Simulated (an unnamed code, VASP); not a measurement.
# Cross-check of Te2W between VASP and the unnamed code, part 3 of 3

One calculation is typed for both programs; each brings its own data sets. How far apart do they land? The cell is taken from a series of runs on this material, whose earlier steps may have relaxed, scaled, displaced or heated it; both programs get it as it stands.

VASP 6.6.1 and the unnamed code.

So far: VASP: zone-centre phonons, PBEsol, pair 1; the unnamed code: zone-centre phonons, PBEsol, pair 1; Differences; VASP: zone-centre phonons, PBEsol, pair 2; the unnamed code: zone-centre phonons, PBEsol, pair 2; Comparison.

### 8. VASP: zone-centre phonons, PBEsol, pair 3

Level of this step: PBEsol, no spin polarisation; plane waves and PAW (W, Te) (VASP).

Second derivatives magnify differences that forces hide, and they need a tight electronic threshold.

INCAR

```
SYSTEM = Te2W
PREC = Accurate
ENCUT = 600
EDIFF = 1E-08
NELM = 120
ISMEAR = 0
SIGMA = 0.01
LREAL = .FALSE.
ALGO = Normal
GGA = PS
NBANDS = 15
LASPH = .TRUE.
LORBIT = 11
LWAVE = .FALSE.
LCHARG = .FALSE.
ISIF = 2
IBRION = 8
GGA_COMPAT = .FALSE.
EFERMI = MIDGAP
NELMDL = -8
KPAR = 2
```

POSCAR

```
Te2W
1.0
    3.4952615932      0.0000000000      0.0000000000
   -1.7476307966      3.1480647458      0.0000000000
    0.0000000000      0.0000000000     31.0000000000
W Te
1 2
Direct
    0.3353388296      0.6706776592      0.3225806452
    0.6656639186      0.3313278371      0.3800799523
    0.6656639186      0.3313278371      0.2650813381
```

KPOINTS

```
Automatic mesh
0
Gamma
9 9 1
0 0 0
```

PAW data sets: W and Te (PBE family, release 64).

On the command line:

```
$ mpirun -np 2 vasp_std
```

Numbers of over 12 decimals in the logs are rounded to 6 here.

What it wrote:

```text
[... set-up lines as in an earlier step ...]
 entering main loop
       N       E                     dE             d eps       ncg     rms          rms(c)
DAV:   1     0.121229023247E+03    0.12123E+03   -0.55148E+03   750   0.905E+02
DAV:   2    -0.727916226503E+01   -0.12851E+03   -0.12065E+03  1298   0.143E+02
DAV:   3    -0.213986132289E+02   -0.14119E+02   -0.13933E+02  1051   0.577E+01
DAV:   4    -0.218240095430E+02   -0.42540E+00   -0.42235E+00  1037   0.130E+01
[...]
DAV:  28    -0.210443059398E+02   -0.24837E-06   -0.34293E-09   641   0.342E-04    0.266E-04
DAV:  29    -0.210443059963E+02   -0.56528E-07    0.42964E-10   704   0.214E-04    0.240E-04
DAV:  30    -0.210443059992E+02   -0.28283E-08    0.99035E-10   732   0.447E-05
   1 F= -.21044306E+02 E0= -.21044306E+02  d E =0.000000E+00
 Linear response reoptimize wavefunctions to high precision
DAV:   1    -0.210443060154E+02   -0.16208E-07    0.98524E-10   606   0.495E-05
DAV:   2    -0.210443060154E+02    0.13642E-10    0.10658E-09   753   0.196E-05
[...]
RMM:   7    -0.386482013259E-01    0.80398E-05   -0.54462E-09  1300   0.178E-03    0.548E-04
RMM:   8    -0.386479695289E-01    0.23180E-06   -0.11565E-08  1382   0.335E-04    0.427E-04
RMM:   9    -0.386479759176E-01   -0.63887E-08   -0.15002E-08  1305   0.185E-04    0.525E-05
 first order change of Fermi-energy  -0.14790E-01
 force on displaced ion       2 direction 2 :   0.000  -7.068   0.418
 Linear response progress:
  Degree of freedom:   6/  6
       N       E                     dE             d eps       ncg     rms          rms(c)
RMM:   1    -0.859993766193E-01   -0.85999E-01    0.54374E-02  1732   0.115E+00
RMM:   2    -0.849043322185E-01    0.10950E-02   -0.26739E-03  1225   0.325E-01    0.200E-01
RMM:   3    -0.847157986862E-01    0.18853E-03   -0.59898E-04  1255   0.138E-01    0.177E-01
RMM:   4    -0.846740695610E-01    0.41729E-04   -0.16662E-04  1243   0.579E-02    0.930E-02
[...]
RMM:  17    -0.846922564670E-01   -0.39684E-07    0.31184E-08  1445   0.496E-05    0.519E-06
RMM:  18    -0.846922769807E-01   -0.20514E-07    0.60105E-08  1416   0.305E-05    0.803E-06
RMM:  19    -0.846922779519E-01   -0.97124E-09    0.31025E-08  1264   0.168E-05    0.385E-06
 first order change of Fermi-energy   0.14046E+01
 force on displaced ion       2 direction 3 :  -0.000   0.422 -13.368
 Linear response finished
```

Parts of OUTCAR (step 8):

```text
  Total       -0.5301031     -2.4842015     -0.1596983      0.0000000      0.0000000      0.0000000
  in kB       -2.4899229    -11.6684283     -0.7501113      0.0000000      0.0000000      0.0000000
  external PRESSURE =      -4.9694875 kB  Pullay stress =       0.0000000 kB

 POSITION                                       TOTAL-FORCE (eV/Angst)
 -----------------------------------------------------------------------------------
     -0.00000      2.11134     10.00000         0.000000     -0.003101      0.000000
      1.74763      1.04304     11.78248        -0.000000      0.001550     -0.043292
      1.74763      1.04304      8.21752        -0.000000      0.001550      0.043292
 -----------------------------------------------------------------------------------
    total drift:                                0.000001      0.000169     -0.000004

[... 1 part as in an earlier step ...]

[... 1 further part left out ...]
```

### 9. The unnamed code: zone-centre phonons, PBEsol, pair 3

The same cell, functional and mesh now go to the unnamed code, which takes its cutoff from its data sets.

The cell is taken from a series of runs on this material, whose earlier steps may have relaxed, scaled, displaced or heated it; both programs get it as it stands.

input.yaml

```yaml
crystal:
  lattice:
    - [3.4952615932, 0.0, 0.0]
    - [-1.7476307966, 3.1480647458, 0.0]
    - [0.0, 0.0, 31.0]
  atoms:
    - { symbol: W, position: [0.3353388296, 0.6706776592, 0.3225806452] }
    - { symbol: Te, position: [0.6656639185, 0.3313278371, 0.3800799523] }
    - { symbol: Te, position: [0.6656639185, 0.3313278371, 0.2650813381] }
  periodic: [true, true, false]
kpoints:
  mp_grid: { grid: [9, 9, 1] }
hamiltonian:
  xc: pbesol
  pseudopotentials: { kind: paw, paw: { folder: soft_1 }, xc_functional: pbe }
scf:
  occupations: { method: fixed }
output:
  eigenvalues: true
phonons:
  method: dfpt
```

On the command line:

```
$ dft run input.yaml --threads 4 --pin off --max-ram 16384MiB --backend cpu --events-out ev --progress --plain --runs-dir out
```

What it wrote:

```text
[...]
Crystal: 3 atoms, lattice volume = 341.103 Å³
Basis set: ecut = 420 eV, 6593 PW (Γ), exchange–correlation on 60×60×432 points (8 copies of the dense FFT grid, shifted against one another)
Bands: 28, of which v1, the nominal top of the filled ones, is band 23 counted from 1 (22 counted from 0)
Symmetry: 4 space group operations
[...]
k-point 24: bands = [... 19 lower, -7.8153, -7.2436, -6.0758, -5.4271, -3.3510, -2.7081, -2.5389, -0.8194, ... 1 higher]
  ° read free of the cell's end (the report's vacuum.weakly_bound_levels)
[...]
ASR residual: 1.157e-4 → 0.000e0 eV/Å²; symmetrization residual: 1.141e-5 eV/Å²
[...]
ASR residual per site (eV/Å²): 1.16e-4 5.25e-5 5.34e-5
  Γ frequencies (cm⁻¹): 0.00 0.00 0.00 120.22 121.77 177.66 194.62 197.86 243.63
[...]
[key lines of the parts left out:]
SCF converged after 11 iterations
Free energy (F): -24060.923571 eV
Fermi energy:    -4.819147 eV
```

Run time: 67 s. Hardware: 4 threads of Arm Neoverse V2, shared host; peak memory 1.3 GiB.

### 10. Side by side

What differs besides the data sets and the points named for the pairs above, as far as they apply: the data sets hold 46 valence electrons in the unnamed code (on its PAW soft_1 files) and 18 in VASP. Total energies have different zeros and are not compared.

Both answers:

```tsv
quantity	unnamed code	VASP	difference
optical mode 1 (cm⁻¹)	120.2	120.0	+0.16 %
optical mode 2 (cm⁻¹)	121.8	121.5	+0.24 %
optical mode 3 (cm⁻¹)	177.7	178.8	-0.62 %
optical mode 4 (cm⁻¹)	194.6	194.1	+0.25 %
optical mode 5 (cm⁻¹)	197.9	197.3	+0.30 %
optical mode 6 (cm⁻¹)	243.6	243.2	+0.16 %
```

Modes are paired by rising frequency, not by their patterns, so a pair may set unlike modes beside each other; they are those without the splitting of longitudinal modes. Where the cell holds vacuum, a pressure given here is an average over it and none of the material.

### 11. Results

| Item | Value |
| --- | --- |
| r.m.s. difference of the optical zone-centre modes, each program's sorted by frequency (zone-centre phonons, PBEsol, pair 1) | 0.62 cm⁻¹ |
| difference in optical mode 3 (zone-centre phonons, PBEsol, pair 1) | -0.6 % |
| r.m.s. difference of the optical zone-centre modes, each program's sorted by frequency (zone-centre phonons, PBEsol, pair 2) | 0.60 cm⁻¹ |
| difference in optical mode 3 (zone-centre phonons, PBEsol, pair 2) | -0.6 % |
| r.m.s. difference of the optical zone-centre modes, each program's sorted by frequency (zone-centre phonons, PBEsol, pair 3) | 0.59 cm⁻¹ |
| difference in optical mode 3 (zone-centre phonons, PBEsol, pair 3) | -0.6 % |

The r.m.s. difference of the optical zone-centre modes, each program's sorted by frequency is 0.62 cm⁻¹ (zone-centre phonons, PBEsol, pair 1). The data sets hold unlike numbers of valence electrons (46 in the unnamed code and 18 in VASP), so part of the differences may come from the potentials. Among the rows given in per cent, the largest difference of the zone-centre phonons, PBEsol, pair 1 pair is in optical mode 3, -0.6 %. Among the rows given in per cent, the largest difference of the zone-centre phonons, PBEsol, pair 2 pair is in optical mode 3, -0.6 %. Among the rows given in per cent, the largest difference of the zone-centre phonons, PBEsol, pair 3 pair is in optical mode 3, -0.6 %. Such differences can come from data sets, numerical settings and the points named under the comparisons, not from the functional's error against experiment.

[Lines on the potential files, build, host, timing and source positions are cut from VASP's logs without a mark.]

[Logs are printed without paths, hosts, clocks, repeated set-up lines and the standing remarks that a program may print on its own settings, such as how far it seeks lower states.]

[Hosts, paths, dates, database ids (printed as entryN), source tags and the programs' standing remarks are cut or masked in the printed files.]

[VASP runs that did not converge can be left out without a line of their own.]
